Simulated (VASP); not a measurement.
Given:

```xyz
79
Lattice="9.1758 -4.8066 0.0004 9.1758 4.8066 0.0004 6.6576 0.0000 7.9357" Properties=species:S:1:pos:R:3 pbc="T T T"
Al    10.6081    -0.0131     3.3549
Al     4.4016     0.0000     1.3968
Al     1.8507     0.0000     0.5873
Al     8.1030     0.0000     2.5714
Al    13.9828     0.0000     7.3488
Al     7.7305     0.0000     5.3647
Al     5.1795     0.0000     4.5552
Al    11.4010    -0.0357     6.5581
Al    15.2419     2.4033     3.3812
Al     8.9896     2.4033     1.3970
Al     6.4386     2.4033     0.5875
Al    12.6909     2.4033     2.5716
Al    18.5707     2.4033     7.3490
Al    12.2804     2.4113     5.3694
Al     9.7657     2.4140     4.5593
Al    16.0198     2.4033     6.5395
Al    15.2419    -2.4033     3.3812
Al     8.9896    -2.4033     1.3970
Al     6.4386    -2.4033     0.5875
Al    12.6909    -2.4033     2.5716
Al    18.5707    -2.4033     7.3490
Al    12.3184    -2.4033     5.3649
Al     9.7674    -2.4033     4.5554
Al    16.0198    -2.4033     6.5395
Al    19.8298     0.0000     3.3814
Al    13.5775     0.0000     1.3972
Al    11.0265     0.0000     0.5877
Al    17.2789     0.0000     2.5718
Al    23.1586     0.0000     7.3492
Al    16.9063     0.0000     5.3651
Al    14.3554     0.0000     4.5556
Al    20.6077     0.0000     6.5397
O      4.7906    -0.9325     2.9760
O      5.1759     1.6679     1.7619
O      7.7141     0.9325     0.9923
O      6.8403     0.7354     3.7458
O      7.3288    -1.6679     2.2064
O      5.6644    -0.7354     0.2224
O      8.1194    -0.9325     6.9438
O      8.4663     1.6218     5.6952
O     10.1623     0.7230     7.6693
O     10.6702    -1.6691     6.1653
O      8.9883    -0.7301     4.2342
O      9.4250     1.4216     2.9543
O      9.7638     4.0712     1.7621
O     12.3020     3.3358     0.9925
O     11.4063     3.1844     3.7435
O     11.8925     0.7161     2.1582
O     10.2523     1.6679     0.2227
O     12.6895     1.5039     6.9311
O     13.0926     4.0712     5.7299
O     15.6308     3.3358     4.9603
O     14.7570     3.1387     7.7139
O     15.2456     0.7354     6.1744
O     13.5682     1.6811     4.2054
O      9.3785    -3.3358     2.9762
O      9.7638    -0.7354     1.7621
O     12.3020    -1.4708     0.9925
O     11.3865    -1.7044     3.6960
O     11.9167    -4.0712     2.2066
O     10.2523    -3.1387     0.2227
O     12.7073    -3.3358     6.9440
O     13.0835    -0.6925     5.6939
O     15.6308    -1.4708     4.9603
O     14.7570    -1.6679     7.7139
O     15.2456    -4.0712     6.1744
O     13.5811    -3.1387     4.1905
O     13.9664    -0.9325     2.9764
O     14.3517     1.6679     1.7623
O     16.8899     0.9325     0.9927
O     16.0161     0.7354     3.7462
O     16.5047    -1.6679     2.2068
O     14.8402    -0.7354     0.2229
O     17.2952    -0.9325     6.9443
O     17.6805     1.6679     5.7302
O     20.2188     0.9325     4.9605
O     19.3449     0.7354     7.7141
O     19.8335    -1.6679     6.1746
O     18.1691    -0.7354     4.1907
```
Cell charge +2.

These are PBE GGA, VASP's PBE PAW potentials (set 64) (plane waves; VASP) values and carry that method's errors. Run with PREC = Normal, LREAL = Auto, ISYM = 0, NELECT = 376.0, EDIFF = 1E-5, 400 eV cut-off, 1×1×1 Γ-centred mesh, Gaussian smearing of 0.050 eV, potentials Al O. Starting moments (MAGMOM): 79*0.0253. The cell's moment is fixed (NUPDOWN = 2). This holds the doubly charged oxygen vacancy in an excited triplet state; its ground state is a closed-shell singlet, so the relaxed positions and energies are not those of the ground state.

The cell is charged, with a uniform compensating background. The supercell is sampled at Γ alone, which is coarse: total energies, pressure and levels can be off, energies of defects by several tenths of an eV.

**Question.** The ions are relaxed. Give the cell that the relaxation ends in.

**Answer.** 
```xyz
79
Lattice="9.1758 -4.8066 0.0004 9.1758 4.8066 0.0004 6.6576 0.0000 7.9357" Properties=species:S:1:pos:R:3 pbc="T T T"
Al    10.6116    -0.0548     3.2868
Al     4.3987    -0.0065     1.4253
Al     1.8425    -0.0050     0.5842
Al     8.0673     0.0013     2.5608
Al    14.0120     0.0013     7.3548
Al     7.7459    -0.0014     5.3626
Al     5.1922     0.0176     4.5502
Al    11.4674    -0.0541     6.6279
Al    15.2401     2.4078     3.3829
Al     8.9926     2.4048     1.3921
Al     6.4294     2.4051     0.5876
Al    12.6722     2.3817     2.5775
Al    18.5651     2.4014     7.3524
Al    12.3808     2.4790     5.3941
Al     9.6992     2.4796     4.5212
Al    16.0118     2.4108     6.5377
Al    15.2442    -2.3963     3.3787
Al     8.9912    -2.4073     1.3868
Al     6.4306    -2.4072     0.5919
Al    12.6908    -2.4046     2.5631
Al    18.5831    -2.4249     7.3372
Al    12.3204    -2.4066     5.3583
Al     9.7591    -2.4072     4.5564
Al    16.0158    -2.3996     6.5331
Al    19.8305     0.0069     3.3751
Al    13.5797    -0.0049     1.3949
Al    11.0241    -0.0071     0.5541
Al    17.2611     0.0085     2.5695
Al    23.1709     0.0079     7.3477
Al    16.8865     0.0170     5.3654
Al    14.3335    -0.0011     4.5518
Al    20.6020     0.0072     6.5407
O      4.7754    -0.9365     2.9932
O      5.1749     1.6615     1.7571
O      7.7111     0.9388     0.9902
O      6.8392     0.7415     3.7402
O      7.3202    -1.6651     2.2086
O      5.6678    -0.7378     0.2495
O      8.1172    -0.9261     6.9433
O      8.5451     1.6507     5.7057
O     10.1739     0.7231     7.7049
O     10.6510    -1.6611     6.1772
O      9.0142    -0.7279     4.1904
O      9.3905     1.4632     2.9934
O      9.7730     4.0625     1.7675
O     12.2992     3.3192     1.0009
O     11.4084     3.0871     3.7746
O     11.9066     0.7228     2.2101
O     10.2482     1.6617     0.2228
O     12.6897     1.4644     6.9222
O     13.1099     4.1049     5.7314
O     15.6333     3.3330     4.9570
O     14.7514     3.1425     7.7063
O     15.2403     0.7418     6.1758
O     13.5355     1.6522     4.2096
O      9.3776    -3.3218     2.9683
O      9.7545    -0.7384     1.7298
O     12.2993    -1.4878     0.9784
O     11.4288    -1.6617     3.7371
O     11.9155    -4.0746     2.2129
O     10.2531    -3.1465     0.2156
O     12.7022    -3.3213     6.9462
O     13.0653    -0.7268     5.7246
O     15.6221    -1.4739     4.9592
O     14.7584    -1.6661     7.7071
O     15.2565    -4.0615     6.1772
O     13.5781    -3.1364     4.1930
O     13.9632    -0.9262     2.9712
O     14.3450     1.6604     1.7635
O     16.8867     0.9268     0.9909
O     15.9990     0.7451     3.7391
O     16.5053    -1.6641     2.2101
O     14.8263    -0.7435     0.2124
O     17.3037    -0.9370     6.9216
O     17.6774     1.6696     5.7225
O     20.2156     0.9215     4.9578
O     19.3405     0.7318     7.7025
O     19.8472    -1.7186     6.1416
O     18.1457    -0.7017     4.1842
```
Cell charge +2. The cell ends with 2.00 μB, on the first 30 sites 0.04 0.00 0.00 0.00 0.00 0.00 0.00 0.04 0.00 0.00 0.00 0.00 0.00 0.01 0.01 0.00 0.00 0.00 0.00 0.00 0.00 0.00 0.00 0.00 0.00 0.00 0.00 0.00 0.00 0.00 μB.

**Question.** How much energy does the relaxation gain?

**Answer.** The energy (σ→0) changes by -11.0 meV/atom, in 14 ionic steps.

The cell is a supercell with a defect, built from Al2O3 (corundum): vac_O, charge +2.
